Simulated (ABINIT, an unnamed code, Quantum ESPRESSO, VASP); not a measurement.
## One structure in several programs: LaC2 (I4/mmm, 3 atoms in the cell)

Self-consistent single point, at a second geometry (lattice scaled by 0.98). First geometry:

```
LaC2
1.0
   -1.97717     1.97717     3.28824
    1.97717    -1.97717     3.28824
    1.97717     1.97717    -3.28824
La C
1 2
Cartesian
  0.00000   0.00000   0.00000
  0.00000   0.00000   2.64283
  0.00000   0.00000   3.93366
```

Shared settings, as the unnamed code writes them: kpoints.mp_grid.grid = 14 14 14; scf.occupations.method = fermi_dirac; scf.occupations.width = 0.0073 Ry. Potentials and cutoffs stand in the table.

| code | model | ΔF from the first geometry (meV/atom) | pressure (GPa) | largest force (eV/Å) | cutoff |
|---|---|---|---|---|---|
| ABINIT | PBEsol, PAW (JTH v2.0 PBE PAW, files made for PBE) | 7.3 | 5.30 | 1.847 | 26 Ha |
| unnamed code | PBEsol, PAW files made with PBE | 4.0 | 4.67 | 1.735 | default |
| VASP | PBEsol, VASP's PBE PAW potentials (set 64) | 5.1 | 4.07 | 1.918 | 400 eV |
| Quantum ESPRESSO | PBEsol, GBRV 1.5 ultrasoft (PBESOL) pseudopotentials | 6.4 | 5.10 | 1.998 | 40 Ry |

For VASP (by 0.8 GPa) the energy change implies a higher mean pressure, against the two pressures, than for the other programs: a sign of finite-basis (Pulay) stress.

The spread over the programs that give each value: ΔF from the first geometry within 3.3 meV/atom; pressure within 1.23 GPa; largest force within 0.263 eV/Å.

The unnamed code's pressure is given at a fixed set of plane waves, as the other plane-wave codes print theirs; with its correction for the finite basis it is 4.81 GPa. In the force vectors, the unnamed code (by 0.147) and Quantum ESPRESSO (by 0.116) lie more than 0.08 eV/Å from the median of the plane-wave programs.

VASP's run is marked for a possible Pulay error in its stress at this cutoff; no cutoff test was made.

The starting cell comes from a database of computed structures (which also holds hypothetical and non-ambient phases and stackings), without a prior relaxation at this level. Its lattice was rescaled by a random factor within 2.5 % of one. For this run, on top of that: lattice scaled by 0.98.

Left out of this page: FLEUR and SIESTA (not drawn, or without a comparable value).

Keys are those of the unnamed code.
